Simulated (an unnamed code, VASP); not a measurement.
# SnTeS in two plane-wave programs

Aim: how closely do two programs agree when they are given the same cell, functional and k mesh? The cell is taken from a series of runs on this material, whose earlier steps may have relaxed, scaled, displaced or heated it; both programs get it as it stands.

Method: plane waves, with VASP 6.6.1 beside it; LDA, in the unnamed code.

**1. Set-up**

The cell holds 3 atoms: 1 Sn, 1 S and 1 Te. Cell: a = 3.788 Å, b = 3.788 Å, c = 30.000 Å, α = 90.0°, β = 90.0°, γ = 120.0°. Vacuum lies along c.

**2. The unnamed code: zone-centre phonons, LDA**

The unnamed code runs on its PAW soft_1 files.

Second derivatives magnify differences that forces hide, and they need a tight electronic threshold.

input.yaml reads:

```yaml
crystal:
  lattice:
    - [3.7876480571, 0.0, 0.0]
    - [-1.8938240286, 3.2801994381, 0.0]
    - [0.0, 0.0, 30.0]
  atoms:
    - { symbol: Sn, position: [0.0, 0.0, 0.3375998816] }
    - { symbol: S, position: [0.3333333333, 0.6666666667, 0.3845148346] }
    - { symbol: Te, position: [0.6666666667, 0.3333333333, 0.2745519505] }
  periodic: [true, true, false]
kpoints:
  mp_grid: { grid: [12, 12, 1] }
hamiltonian:
  xc: lda
  pseudopotentials: { kind: paw, paw: { folder: soft_1 }, xc_functional: pbe }
scf:
  occupations: { method: methfessel_paxton, width: 0.2 }
output:
  eigenvalues: true
phonons:
  method: dfpt
  qmesh: [3, 3, 1]
  temperatures: { t_max: 1000, t_step: 50 }
  qpath:
    path:
      - [0.0, 0.0, 0.0]
      - [0.5, 0.0, 0.0]
      - [0.33333333, 0.33333333, 0.0]
      - [0.0, 0.0, 0.0]
    npoints: 10
```

Started as:

```bash
> dft run input.yaml --threads 8 --pin off --max-ram 16384MiB --backend cpu --events-out ev --progress --plain --runs-dir out
```

Numbers of over 12 decimals in the logs are rounded to 6 here.

Log:

```text
Engine: dft, aarch64-unknown-linux-gnu
Pseudopotentials: kind: paw
Pseudopotential: Sn, paw, valence charge 14, recommended cutoff 420 eV (normal), soft_1/Sn.paw
Pseudopotential: S, paw, valence charge 6, recommended cutoff 420 eV (normal), soft_1/S.paw
Pseudopotential: Te, paw, valence charge 16, recommended cutoff 420 eV (normal), soft_1/Te.paw
Functional definition: SPW92
  exchange = slater_x
  correlation = pw_c
Crystal: 3 atoms, lattice volume = 372.727 Å³
Basis set: ecut = 420 eV, 7289 PW (Γ), exchange–correlation on 54×54×432 points (8 copies of the dense FFT grid, shifted against one another)
Bands: 22, of which v1, the nominal top of the filled ones, is band 18 counted from 1 (17 counted from 0)
Symmetry: 6 space group operations
k-points: 19 of 144 (time reversal used)
Non-local potential: Sn, projectors of the file, l = 0: 2, l = 1: 2, l = 2: 2, l = 3: 1
Non-local potential: S, projectors of the file, l = 0: 2, l = 1: 2, l = 2: 1
Non-local potential: Te, projectors of the file, l = 0: 2, l = 1: 2, l = 2: 2, l = 3: 1
PAW form: soft (Blöchl's): semilocal exchange-correlation on the pseudo side does not see the compensation charge
PAW frozen core: Sn, regenerated for the run's functional, and the local potential with it (the file was generated under x = pbe(κ = 0.804, μ = 0.219515), c = pbe(β = 0.066725))
PAW frozen core: S, regenerated for the run's functional, and the local potential with it (the file was generated under x = pbe(κ = 0.804, μ = 0.219515), c = pbe(β = 0.066725))
PAW frozen core: Te, regenerated for the run's functional, and the local potential with it (the file was generated under x = pbe(κ = 0.804, μ = 0.219515), c = pbe(β = 0.066725))
PAW one-centre angular grid: Sn, 590 points (default); XC on 64 Gauss nodes
PAW one-centre angular grid: S, 110 points (default); XC on 64 Gauss nodes
PAW one-centre angular grid: Te, 590 points (default); XC on 64 Gauss nodes
Initial density: superposition of atomic densities (neutral atoms: chi_scale 0, normalization atom)
Initial wavefunctions: pseudopotential atomic-orbital guess
Functional: x = slater, c = lda
SCF iter   1: F=—  HF=-13577.015536 eV  |F-HF|=—  |Δ(HF+E_count)|=         —  Δρ=1.29e-2  dr2=1.23e0  ethr=3.10e-3  ⟨swp⟩=14.9  Hψ=3499  notcnv=0
preconditioner: auto → LDOS  [metal: Δε(μ)=0.077 eV  Ē_g=9.046 eV  σ=0.200 eV  W_gap=0.32  n_scr=16 (ndim 8)  ℏωp=7.7 eV  f_vac=0.753  D(μ)=1.28/eV (n_scr^D=6)  β→1.0]
SCF iter   2: F=—  HF=-13576.800862 eV  |F-HF|=—  |Δ(HF+E_count)|=   2.15e-1  S|Δr|=    0.00e0  Δρ=7.84e-3  dr2=4.99e-1  ethr=3.10e-3  ⟨swp⟩=4.0  Hψ=1013  notcnv=0
SCF iter   3: F=—  HF=-13576.700427 eV  |F-HF|=—  |Δ(HF+E_count)|=   1.00e-1  S|Δr|=    0.00e0  Δρ=1.61e-3  dr2=1.86e-2  ethr=1.39e-3  ⟨swp⟩=3.1  Hψ=880  notcnv=0
SCF iter   4: F=—  HF=-13576.695543 eV  |F-HF|=—  |Δ(HF+E_count)|=   4.88e-3  S|Δr|=    0.00e0  Δρ=3.40e-4  dr2=5.11e-4  ethr=5.18e-5  ⟨swp⟩=3.1  Hψ=849  notcnv=0
SCF iter   5: F=—  HF=-13576.695538 eV  |F-HF|=—  |Δ(HF+E_count)|=   4.56e-6  S|Δr|=    0.00e0  Δρ=7.94e-5  dr2=4.90e-5  ethr=1.42e-6  ⟨swp⟩=3.5  Hψ=953  notcnv=0
SCF iter   6: F=—  HF=-13576.695550 eV  |F-HF|=—  |Δ(HF+E_count)|=   1.19e-5  S|Δr|=    0.00e0  Δρ=2.93e-5  dr2=6.62e-6  ethr=1.36e-7  ⟨swp⟩=3.5  Hψ=945  notcnv=0
SCF iter   7: F=—  HF=-13576.695559 eV  |F-HF|=—  |Δ(HF+E_count)|=   9.03e-6  S|Δr|=    0.00e0  Δρ=6.16e-6  dr2=1.22e-7  ethr=1.84e-8  ⟨swp⟩=3.7  Hψ=936  notcnv=0
SCF iter   8: F=—  HF=-13576.695605 eV  |F-HF|=—  |Δ(HF+E_count)|=   4.57e-5  S|Δr|=    0.00e0  Δρ=1.95e-6  dr2=3.36e-8  ethr=3.39e-10  ⟨swp⟩=3.4  Hψ=986  notcnv=0
SCF iter   9: F=—  HF=-13576.695605 eV  |F-HF|=—  |Δ(HF+E_count)|=   2.05e-8  S|Δr|=    0.00e0  Δρ=4.59e-7  dr2=6.83e-10  ethr=9.33e-11  ⟨swp⟩=3.2  Hψ=760  notcnv=0
SCF iter  10: F=—  HF=-13576.695605 eV  |F-HF|=—  |Δ(HF+E_count)|=   8.70e-9  S|Δr|=    0.00e0  Δρ=1.39e-7  dr2=5.87e-11  ethr=1.90e-12  ⟨swp⟩=3.1  Hψ=933  notcnv=0
SCF iter  11: F=-13576.695605 eV  HF=-13576.695605 eV  |F-HF|=4.98e-10  |Δ(HF+E_count)|=   2.52e-9  S|Δr|=    0.00e0  Δρ=2.69e-8  dr2=1.74e-12  ethr=1.00e-12  ⟨swp⟩=14.8  Hψ=3465  notcnv=0
SCF 1 converged in 11 iterations: F = -13576.695605 eV  dr2 = 1.74e-12
  greatest PAW one-centre occupation: 0.999 electrons in one spin orbital (limit 2), on the Te atom at site 2 (counted from 0), in its partial waves of l = 2
phonons: the bands overlap, so this run is a metal and interpolates without the dipole-dipole term. If the crystal is really an insulator or semiconductor, its LO-TO splitting is missing
NSCF: frozen V_eff on 19 k-points
NSCF: frozen V_eff on 43 k-points
DFPT response loops at q = (0, 0, 0) (fractional): preconditioner auto → none (partly filled bands, converged f_vac=0.757); β = 0.50; Broyden in place of MSR1
NSCF: frozen V_eff on 156 k-points
DFPT response loops at q = (0, 0.333333, 0) (fractional): mixed as the last ones told, above
NSCF: frozen V_eff on 156 k-points
DFPT response loops at q = (0.333333, 0.333333, 0) (fractional): mixed as the last ones told, above
SCF converged after 11 iterations
Stability not checked: this state was not tested for a lower state beside it, because cold or Methfessel-Paxton smearing, or corrected tetrahedra, fill the levels in a way that the test cannot read (fill_not_monotonic; see scf.lower_state_search)
Free energy (F): -13576.695605 eV
Harris-Foulkes:  -13576.695605 eV  (|F-HF|=4.98e-10)
Internal energy: -13576.694136 eV  (E = F + TS)
E sigma→0 (E₀):  -13576.695238 eV
Entropy (-TS):   -0.001468 eV (-0.489 meV/atom)
Fermi energy:    -5.276981 eV
--- Per-component energies (eV) ---
  E_band       = -862.230536
  E_kinetic    = 448.913870
  E_local      = -58903.586718  (includes V_loc(G=0)·N_el)
  E_nonlocal   = 256.907875
  E_hartree    = 29168.655650
  E_xc         = -334.617884
  E_vxc        = -265.984843  (∫ρ·V_xc dr)
  E_paw        = -9322.236109  (= ΣΔE_a)
  E_vpaw       = -735.792353  (= ΣTr[D̂ρ^β])
  E_aug_tail   = 0.000355  (compensation charges beyond the density's cutoff)
  E_ewald      = 25108.012093
  E_core_change = 1.256731  (= ΣΔE_core)
  E_smearing   = -0.001468  (= −TS)
  E_closure    = 0.000000  (closes the sum)
  Σ components = -13576.695605   (vs F -13576.695605, Δ=0.00e0)
--- Band table (eV; the first three rows and the last of 19) ---
  k-point 0: bands = [... 14 lower, -7.2224, -7.2224, -4.9374, -4.9374, -4.7687, -2.2715, -1.5884, -1.5884]
  k-point 1: bands = [... 14 lower, -7.4635, -7.3339, -5.6300, -5.0358, -4.3735, -2.0548 (-2.0548°), -1.6095, -1.4192]
  k-point 2: bands = [... 14 lower, -7.6136, -7.3829, -6.7516, -5.2730, -4.0475, -2.3203, -1.0438, -1.0233]
  k-point 18: bands = [... 14 lower, -9.5856, -9.5280, -7.3093, -6.7914, -4.7315, -1.5591, -0.9847, -0.2268]
  ° read free of the cell's end (the report's vacuum.weakly_bound_levels)
--- Phonons (Γ-DFPT): 6 representative perturbations + reference (Σ response iterations 25) ---
  ASR residual: 7.855e-5 → 0.000e0 eV/Å²; symmetrization residual: 8.103e-6 eV/Å²
  ASR residual per site (eV/Å²): 7.85e-5 1.62e-5 8.45e-6
  Γ frequencies (cm⁻¹): 0.00 0.00 0.00 87.76 87.76 144.58 179.41 179.41 300.69
--- Phonons (arbitrary-q DFPT): 3 irreducible q on the 3×3×1 mesh ---
  q = [0.0000, 0.0000, 0.0000] (star 1, of the zone-centre solve; hermiticity 1.39e-6, symmetrization 5.86e-11): 0.00 0.00 0.00 87.76 87.76 144.58 179.41 179.41 300.69
  q = [0.0000, 0.3333, 0.0000] (star 6, 9 solved perturbations on 78 of 144 k-point pairs; hermiticity 2.23e-6, symmetrization 8.42e-10): 34.74 47.20 89.63 105.23 131.21 139.14 180.79 197.63 268.48
  q = [0.3333, 0.3333, 0.0000] (star 2, 6 solved perturbations in 327 linear systems a pass and spin channel, the states on 78 of 144 k-point pairs; hermiticity 7.76e-7, symmetrization 1.50e-7): 39.10 87.79 98.21 123.53 132.86 142.25 193.44 224.42 254.08
  sum rule: each row above includes the acoustic sum rule's correction from the zone centre's row sums; it moved no ω² by more than (0.42 cm⁻¹)²
  mesh force constants: q→R imaginary residual 0.00e0; ASR residual 7.855e-5 → 0.000e0 eV/Å²; symmetrization residual 6.217e-15 eV/Å²
  interpolated dispersion: 31 rows × 9 modes
  density of states and harmonic sums: on the 21×21×1 q-mesh, interpolated from the force constants of a 3×3×1 supercell (no non-analytic term)
  largest difference from the sums on the solved wave vectors: F 2.28e-2 eV, S 2.99e-5 and C_V 7.03e-6 eV/K
  zero-point energy: 0.074156 eV/cell   skipped modes (ω ≤ 0): 16, of them read as no rigid motion or as one in doubt: 13 (2.449e-1 modes/cell left out, lowest -23.65 cm⁻¹)   left out of the sums: 2.80e-2 of the cell's modes: C_V's classical limit lies that fraction below 3 k_B per atom; for a crystal, a wire or a layer, F and S can be off by more, and a phonons.interpolated_qmesh denser along its periods is the remedy for the sampling
```

The job ended after 2.7 min (8 threads of Arm Neoverse V2, shared host; peak memory 2.1 GiB).

Reading the cycles: dr2 is the Hartree energy of the density residual (eV), the measure of convergence; HF is the Harris–Foulkes estimate of the energy, which meets the free energy F at convergence.

(Continued in part 2 of 2.)

[Lines on the potential files, build, host, timing and source positions are cut from VASP's logs without a mark.]

[Logs are printed without paths, hosts, clocks, repeated set-up lines and the standing remarks that a program may print on its own settings, such as how far it seeks lower states.]

[Hosts, paths, dates, database ids (printed as entryN), source tags and the programs' standing remarks are cut or masked in the printed files.]

[VASP runs that did not converge can be left out without a line of their own.]
